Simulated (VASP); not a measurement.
Input:

```xyz
3
Lattice="0.0000 2.7994 2.7994 2.7581 0.0414 2.7581 2.7581 2.7581 0.0414" Properties=species:S:1:pos:R:3 pbc="T T T"
Ca     0.0000     0.0000     0.0000
F      1.3790     1.3997     1.3997
F      4.1371     4.1992     4.1992
```

All values below come from PBE GGA, VASP's PBE PAW potentials (set 64) (plane waves; VASP). Settings: 600 eV cut-off, 6×6×6 Γ-centred mesh, Gaussian smearing of 0.050 eV, potentials Ca_sv F.

Problem. Predict the energy per atom (σ→0), largest force.

Solution. 
```json
{
 "energy per atom (σ→0)": "-5.780 eV/atom",
 "largest_force": "0.064 eV/Å"
}
```

The absolute energy has meaning only against runs of the same code, potentials and settings.

The compound is CaF2 in the fluorite structure. This cell was strained or had an atom moved on purpose.
